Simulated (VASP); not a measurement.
**Driving VASP from ASE on ZnAg**

Do ASE scripts that read ZnAg from different structure formats give one answer, and do several routes find one equilibrium volume? All runs use r2SCAN. Left out of this account: 1 further run (fields: a reference on another mesh). The start is a cell from a database of measured crystal structures.

Calculated with VASP 6.6.1; r2SCAN; plane waves and PAW (Zn, Ag).

## (1) The starting structure

Symmetry: Pm-3m, No. 221, cubic system. The conventional cell has a = 3.156 Å, b = 3.156 Å, c = 3.156 Å, α = 90.00°, β = 90.00°, γ = 90.00°. Nearest to Zn lie 8 Ag at 2.73 Å. Nearest to Ag lie 8 Zn at 2.73 Å. Farther neighbours are not listed.

Coordinates:

```xyz
2
Lattice="3.1560 0.0000 0.0000 0.0000 3.1560 0.0000 0.0000 0.0000 3.1560" Properties=species:S:1:pos:R:3 pbc="T T T"
Zn    1.5780    1.5780    1.5780
Ag    0.0000    0.0000    0.0000
```

## (2) Total energy, forces and stress (r2SCAN, through ASE)

A single point through ASE, with the structure read from an extended xyz file.

Input file run.py:

```python
import numpy as np
from ase.calculators.vasp import Vasp
from ase.io import read
from ase.dft.bandgap import bandgap

atoms = read('ZnAg.xyz')

calc = Vasp(
    xc='r2scan',
    pp='PBE',
    prec='Accurate',
    encut=400,
    ediff=1e-06,
    nelm=100,
    ismear=-1,
    sigma=0.05,
    lreal=False,
    algo='Normal',
    lasph=True,
    nbands=17,
    lorbit=11,
    lwave=False,
    lcharg=False,
    kpar=2,
    isif=2,
    pp_version='64',
    setups={'Zn': '', 'Ag': ''},
    kpts=(12, 12, 12),
    gamma=True,
    txt='vasp.out',
)
atoms.calc = calc

print("energy (eV):", round(atoms.get_potential_energy(), 6))
print("Fermi level (eV):", round(calc.get_fermi_level(), 4))
print("forces (eV/A):")
print(np.round(atoms.get_forces(), 4))
print("stress (GPa, Voigt, tension positive):", np.round(atoms.get_stress() * 160.21766, 3))
gap, p1, p2 = bandgap(calc, direct=False)
print("gap on the mesh (eV):", round(gap, 4))
```

Input file ZnAg.xyz:

```xyz
2
Lattice="3.1560000000 0.0000000000 0.0000000000 0.0000000000 3.1560000000 0.0000000000 0.0000000000 0.0000000000 3.1560000000" Properties=species:S:1:pos:R:3 pbc="T T T"
Zn     1.5780000000      1.5780000000      1.5780000000
Ag     0.0000000000      0.0000000000      0.0000000000
```

The projector-augmented-wave data sets are Zn and Ag (PBE family, release 64).

Command:

```bash
export ASE_VASP_COMMAND="mpirun -np 2 vasp_std"
python run.py
```

The log of the run:

```text
energy (eV): -30.315861
Fermi level (eV): 6.2293
forces (eV/A):
[[0. 0. 0.]
 [0. 0. 0.]]
stress (GPa, Voigt, tension positive): [1.706 1.706 1.706 0.    0.    0.   ]
gap on the mesh (eV): 0.0
```

Run time: 27 s. Hardware: 2 MPI ranks of Intel Xeon Platinum 8488C (Sapphire Rapids), shared host; peak memory 0.3 GiB; 52 s of CPU time.

The logs omit lines about the potential files and the build; timing stands in the text.

The INCAR that ASE wrote:

```
ENCUT = 400.000000
SIGMA = 0.050000
EDIFF = 1.00e-06
ALGO = Normal
METAGGA = R2SCAN
PREC = Accurate
ISIF = 2
ISMEAR = -1
KPAR = 2
LORBIT = 11
NBANDS = 17
NELM = 100
LASPH = .TRUE.
LCHARG = .FALSE.
LWAVE = .FALSE.
LREAL = .FALSE.
```

ASE turned this into the KPOINTS:

```
KPOINTS created by Atomic Simulation Environment
0
Gamma
12 12 12
0 0 0
```

vasp.out:

```text
[banner, memory and clock lines left out]
running    2 mpi-ranks, on    1 nodes
 distrk:  each k-point on    1 cores,    2 groups
 distr:  one band on    1 cores,    1 groups

 POSCAR found type information on POSCAR ZnAg
 POSCAR found :  2 types and       2 ions
|                                                                             |
|               ----> ADVICE to this user running VASP <----                  |
|                                                                             |
|     You enforced a specific xc type in the INCAR file but a different       |
|     [... a line on the potential file left out ...]
|     I HOPE YOU KNOW WHAT YOU ARE DOING!                                     |
|                                                                             |

 LDA part: xc-table for (None), standard interpolation
 POSCAR, INCAR and KPOINTS ok, starting setup
 FFT: planning ... GRIDC
 FFT: planning ... GRID_SOFT
 FFT: planning ... GRID
 WAVECAR not read
 entering main loop
       N       E                     dE             d eps       ncg     rms          rms(c)
DAV:   1     0.796737473624E+02    0.79674E+02   -0.10048E+04  2936   0.150E+03
DAV:   2    -0.318475259660E+02   -0.11152E+03   -0.10761E+03  2895   0.286E+02
DAV:   3    -0.354212602635E+02   -0.35737E+01   -0.35596E+01  3196   0.624E+01
DAV:   4    -0.354463061378E+02   -0.25046E-01   -0.25041E-01  3281   0.450E+00
DAV:   5    -0.354466425305E+02   -0.33639E-03   -0.33639E-03  3152   0.528E-01    0.721E+00
DAV:   6    -0.303470992102E+02    0.50995E+01   -0.64932E+00  2930   0.320E+01    0.593E+00
DAV:   7    -0.303068702129E+02    0.40229E-01   -0.24502E-01  2958   0.711E+00    0.330E+00
DAV:   8    -0.303217122506E+02   -0.14842E-01   -0.10130E-01  3161   0.380E+00    0.547E-01
DAV:   9    -0.303169628014E+02    0.47494E-02   -0.22330E-02  2969   0.208E+00    0.857E-02
DAV:  10    -0.303173849076E+02   -0.42211E-03   -0.99157E-04  3073   0.375E-01    0.530E-02
DAV:  11    -0.303176505128E+02   -0.26561E-03   -0.84039E-04  3101   0.370E-01    0.475E-02
DAV:  12    -0.303175352331E+02    0.11528E-03   -0.14799E-04  3202   0.225E-01    0.198E-02
DAV:  13    -0.303175351973E+02    0.35833E-07   -0.84356E-06  3206   0.309E-02
   1 F= -.30317535E+02 E0= -.30315861E+02  d E =-.334757E-02
```

From OUTCAR (step 2):

```text
ion  position               nearest neighbor table
   1  0.500  0.500  0.500-   2 2.73   2 2.73   2 2.73   2 2.73   2 2.73   2 2.73   2 2.73   2 2.73

  LATTYP: Found a simple cubic cell.
 ALAT       =     3.1560000000

 Subroutine GETGRP returns: Found 48 space group operations
 (whereof 48 operations were pure point group operations)

The static configuration has the point symmetry O_h .

 Found     84 irreducible k-points:

   k-points           NKPTS =     84   k-points in BZ     NKDIM =     84   number of bands    NBANDS=     17

   dimension x,y,z NGX =    24 NGY =   24 NGZ =   24
   dimension x,y,z NGXF=    48 NGYF=   48 NGZF=   48

   ENCUT  =  400.0 eV  29.40 Ry    5.42 a.u.   5.15  5.15  5.15*2*pi/ulx,y,z

   NELECT =      23.0000    total number of electrons

 k-points in reciprocal lattice and weights: KPOINTS created by Atomic Simulation Env
   0.00000000  0.00000000  0.00000000       0.001
   0.08333333  0.00000000  0.00000000       0.003
   0.16666667  0.00000000  0.00000000       0.003
   0.25000000  0.00000000  0.00000000       0.003
   0.33333333  0.00000000  0.00000000       0.003
   0.41666667  0.00000000  0.00000000       0.003
   0.50000000  0.00000000  0.00000000       0.002
   0.08333333  0.08333333  0.00000000       0.007
   0.16666667  0.08333333  0.00000000       0.014
[...]
0.50000000  0.50000000  0.41666667       0.003
   0.50000000  0.50000000  0.50000000       0.001

 average (electrostatic) potential at core
       1 -39.0308       2 -78.6127

 E-fermi :   6.2293

 k-point     1 :       0.0000    0.0000    0.0000
  band No.  band energies     occupation
    ...
      7       0.5030      2.00000
      8       0.5030      2.00000
      9       1.6774      2.00000
     10       1.6774      2.00000
     11       1.6774      2.00000
     12      11.9443      0.00000
     13      11.9443      0.00000
     14      11.9443      0.00000
     15      17.2797      0.00000
     16      17.5892      0.00000
    ...

 k-point     2 :       0.0833    0.0000    0.0000
  band No.  band energies     occupation
    ...
      7       0.4880      2.00000
      8       0.5307      2.00000
      9       1.6167      2.00000
     10       1.6167      2.00000
     11       1.6691      2.00000
     12      10.9617      0.00000
     13      12.1430      0.00000
     14      12.1430      0.00000
     15      17.4233      0.00000
     16      17.5836      0.00000
    ...

 k-point     3 :       0.1667    0.0000    0.0000
  band No.  band energies     occupation
    ...
      7       0.4448      2.00000
      8       0.6082      2.00000
      9       1.4558      2.00000
     10       1.4558      2.00000
     11       1.6459      2.00000
     12       9.0950      0.00000
     13      12.7170      0.00000
     14      12.7170      0.00000
     15      17.5345      0.00000
     16      17.5668      0.00000
    ...

  Total       -0.3348048     -0.3348048     -0.3348048     -0.0000000      0.0000000     -0.0000000
  in kB      -17.0644109    -17.0644109    -17.0644109     -0.0000000      0.0000000     -0.0000000
  external PRESSURE =     -17.0644109 kB  Pullay stress =       0.0000000 kB

  energy-cutoff  :      400.00
  volume of cell :       31.43
      direct lattice vectors                 reciprocal lattice vectors
     3.156000000  0.000000000  0.000000000     0.316856781  0.000000000  0.000000000
     0.000000000  3.156000000  0.000000000     0.000000000  0.316856781  0.000000000
     0.000000000  0.000000000  3.156000000     0.000000000  0.000000000  0.316856781

 POSITION                                       TOTAL-FORCE (eV/Angst)
 -----------------------------------------------------------------------------------
      1.57800      1.57800      1.57800         0.000000      0.000000      0.000000
      0.00000      0.00000      0.00000         0.000000      0.000000      0.000000
 -----------------------------------------------------------------------------------
    total drift:                                0.000000      0.000000     -0.000000

  FREE ENERGIE OF THE ION-ELECTRON SYSTEM (eV)
  ---------------------------------------------------
  free  energy   TOTEN  =       -30.3175351973 eV

  energy  without entropy=      -30.3141876235  energy(sigma->0) =      -30.31586141

 total charge
# of ion       s       p       d       tot
------------------------------------------
    1        0.552   0.433   9.754  10.739
    2        0.461   0.379   9.121   9.961
--------------------------------------------------
tot          1.012   0.812  18.875  20.700

[... 3 further parts left out ...]
```

This run has no spin polarisation. Its electron count is odd, so without a moment it is a metal by construction. The PAW data sets were made with PBE, which is usual practice but a small mismatch for other functionals.

Numbers from this step:

- electronic steps: 13
- electrons: 23
- bands: 17
- irreducible k points: 84
- symmetry operations: 48
- free energy (TOTEN): -30.32 eV
- energy at zero smearing: -30.32 eV
- Fermi energy: 6.229 eV
- pressure: -1.706 GPa
- metallic: yes

The pressure is -1.71 GPa and the largest force 0.000 eV/Å, so the cell is not at a minimum at these settings.

## (3) Total energy, forces and stress (r2SCAN, through ASE), try 2

The single point through ASE, with the structure read from a CIF with its space group. The mesh changes to 8×8×8, so this is no clean test of the format.

run.py, as its differences from that of step 2:

```diff
@@ -5,3 +5,3 @@
 
-atoms = read('ZnAg.xyz')
+atoms = read('ZnAg.cif')
 
@@ -27,3 +27,3 @@
     setups={'Zn': '', 'Ag': ''},
-    kpts=(12, 12, 12),
+    kpts=(8, 8, 8),
     gamma=True,
```

Input file ZnAg.cif:

```cif
data_ZnAg
_cell_length_a 3.15600000
_cell_length_b 3.15600000
_cell_length_c 3.15600000
_cell_angle_alpha 90.00000000
_cell_angle_beta 90.00000000
_cell_angle_gamma 90.00000000
_space_group_name_H-M_alt 'Pm-3m'
_space_group_name_Hall '-P 4 2 3'
_space_group_IT_number 221
loop_
_space_group_symop_operation_xyz
'x,y,z'
'-x,-y,-z'
'-y,x,z'
'y,-x,-z'
'-x,-y,z'
'x,y,-z'
'y,-x,z'
'-y,x,-z'
'x,-y,-z'
'-x,y,z'
'-y,-x,-z'
'y,x,z'
'-x,y,-z'
'x,-y,z'
'y,x,-z'
'-y,-x,z'
'z,x,y'
'-z,-x,-y'
'z,-y,x'
'-z,y,-x'
'z,-x,-y'
'-z,x,y'
'z,y,-x'
'-z,-y,x'
'-z,x,-y'
'z,-x,y'
'-z,-y,-x'
'z,y,x'
'-z,-x,y'
'z,x,-y'
'-z,y,x'
'z,-y,-x'
'y,z,x'
'-y,-z,-x'
'x,z,-y'
'-x,-z,y'
'-y,z,-x'
'y,-z,x'
'-x,z,y'
'x,-z,-y'
'-y,-z,x'
'y,z,-x'
'-x,-z,-y'
'x,z,y'
'y,-z,-x'
'-y,z,x'
'x,-z,y'
'-x,z,-y'
loop_
_atom_site_label
_atom_site_type_symbol
_atom_site_symmetry_multiplicity
_atom_site_Wyckoff_symbol
_atom_site_fract_x
_atom_site_fract_y
_atom_site_fract_z
_atom_site_occupancy
Zn1 Zn 1 b 0.5000000000 0.5000000000 0.5000000000 1
Ag1 Ag 1 a 0.0000000000 0.0000000000 0.0000000000 1
```

The log of the run:

```text
energy (eV): -30.330674
Fermi level (eV): 6.05
forces (eV/A):
[[0. 0. 0.]
 [0. 0. 0.]]
stress (GPa, Voigt, tension positive): [ 1.578  1.578  1.578  0.    -0.     0.   ]
gap on the mesh (eV): 0.0
```

It took 16 s on 2 MPI ranks; peak memory 0.27 GiB.

ASE turned this into the INCAR:

```
ENCUT = 400.000000
SIGMA = 0.050000
EDIFF = 1.00e-06
ALGO = Normal
METAGGA = R2SCAN
PREC = Accurate
ISIF = 2
ISMEAR = -1
KPAR = 2
LORBIT = 11
NBANDS = 17
NELM = 100
LASPH = .TRUE.
LCHARG = .FALSE.
LWAVE = .FALSE.
LREAL = .FALSE.
```

The KPOINTS that ASE wrote:

```
KPOINTS created by Atomic Simulation Environment
0
Gamma
8 8 8
0 0 0
```

vasp.out:

```text
[banner, memory and clock lines left out]
running    2 mpi-ranks, on    1 nodes
 distrk:  each k-point on    1 cores,    2 groups
 distr:  one band on    1 cores,    1 groups

 POSCAR found type information on POSCAR ZnAg
 POSCAR found :  2 types and       2 ions
 [... a notice as in an earlier step ...]

 LDA part: xc-table for (None), standard interpolation
 POSCAR, INCAR and KPOINTS ok, starting setup
 FFT: planning ... GRIDC
 FFT: planning ... GRID_SOFT
 FFT: planning ... GRID
 WAVECAR not read
 entering main loop
       N       E                     dE             d eps       ncg     rms          rms(c)
DAV:   1     0.799196738580E+02    0.79920E+02   -0.99749E+03  1222   0.150E+03
DAV:   2    -0.318053480999E+02   -0.11173E+03   -0.10758E+03  1224   0.287E+02
DAV:   3    -0.354301118596E+02   -0.36248E+01   -0.36139E+01  1345   0.634E+01
DAV:   4    -0.354545963615E+02   -0.24485E-01   -0.24481E-01  1344   0.445E+00
DAV:   5    -0.354549519587E+02   -0.35560E-03   -0.35559E-03  1369   0.540E-01    0.721E+00
DAV:   6    -0.303625506605E+02    0.50924E+01   -0.64249E+00  1220   0.320E+01    0.592E+00
DAV:   7    -0.303216692801E+02    0.40881E-01   -0.24467E-01  1252   0.704E+00    0.330E+00
DAV:   8    -0.303362696313E+02   -0.14600E-01   -0.10246E-01  1276   0.382E+00    0.551E-01
DAV:   9    -0.303314313157E+02    0.48383E-02   -0.23153E-02  1252   0.211E+00    0.856E-02
DAV:  10    -0.303318089439E+02   -0.37763E-03   -0.86349E-04  1242   0.320E-01    0.619E-02
DAV:  11    -0.303321115266E+02   -0.30258E-03   -0.99099E-04  1330   0.448E-01    0.571E-02
DAV:  12    -0.303320070646E+02    0.10446E-03   -0.10270E-04  1369   0.204E-01    0.203E-02
DAV:  13    -0.303319950880E+02    0.11977E-04   -0.21274E-05  1363   0.605E-02    0.812E-03
DAV:  14    -0.303319957203E+02   -0.63233E-06   -0.61176E-07   657   0.689E-03
   1 F= -.30331996E+02 E0= -.30330674E+02  d E =-.264328E-02
```

From OUTCAR (step 3):

```text
The static configuration has the point symmetry O_h .

 Found     35 irreducible k-points:

   k-points           NKPTS =     35   k-points in BZ     NKDIM =     35   number of bands    NBANDS=     17

   NELECT =      23.0000    total number of electrons

 E-fermi :   6.0500

 k-point     1 :       0.0000    0.0000    0.0000
  band No.  band energies     occupation
    ...
      7       0.5109      2.00000
      8       0.5109      2.00000
      9       1.6863      2.00000
     10       1.6863      2.00000
     11       1.6863      2.00000
     12      11.9424      0.00000
     13      11.9424      0.00000
     14      11.9424      0.00000
     15      17.2814      0.00000
     16      17.5938      0.00000
    ...

 k-point     2 :       0.1250    0.0000    0.0000
  band No.  band energies     occupation
    ...
      7       0.4776      2.00000
      8       0.5718      2.00000
      9       1.5547      2.00000
     10       1.5547      2.00000
     11       1.6680      2.00000
     12      10.0626      0.00000
     13      12.3841      0.00000
     14      12.3841      0.00000
     15      17.4748      0.00000
     16      17.5806      0.00000
    ...

  Total       -0.3095206     -0.3095206     -0.3095206     -0.0000000     -0.0000000      0.0000000
  in kB      -15.7757182    -15.7757182    -15.7757182     -0.0000000     -0.0000000      0.0000000
  external PRESSURE =     -15.7757182 kB  Pullay stress =       0.0000000 kB

  FREE ENERGIE OF THE ION-ELECTRON SYSTEM (eV)
  ---------------------------------------------------
  free  energy   TOTEN  =       -30.3319957203 eV

  energy  without entropy=      -30.3293524441  energy(sigma->0) =      -30.33067408

 total charge
# of ion       s       p       d       tot
------------------------------------------
    1        0.552   0.432   9.754  10.739
    2        0.465   0.376   9.123   9.963
--------------------------------------------------
tot          1.017   0.808  18.877  20.702

[... 7 parts as in an earlier step ...]

[... 6 further parts left out ...]
```

The k-mesh is coarse for a metal.

This step gave:

* electronic steps: 14
* irreducible k points: 35
* free energy (TOTEN): -30.33 eV
* energy at zero smearing: -30.33 eV
* Fermi energy: 6.05 eV
* pressure: -1.578 GPa

The energy lies -7.41 meV an atom from the first script, on another mesh.

[end of part 1 of 3]

[Lines on the potential files, build, host, timing and source positions are cut from VASP's logs without a mark.]

[Logs are printed without paths, hosts, clocks, repeated set-up lines and the standing remarks that a program may print on its own settings, such as how far it seeks lower states.]

[Hosts, paths, dates, database ids (printed as entryN), source tags and the programs' standing remarks are cut or masked in the printed files.]

[A measured line is paired with the nearest computed mode of its activity, which favours agreement.]

[In band tables of VASP the shares of atoms and orbitals are scaled to a sum of 1 inside the atoms' spheres.]
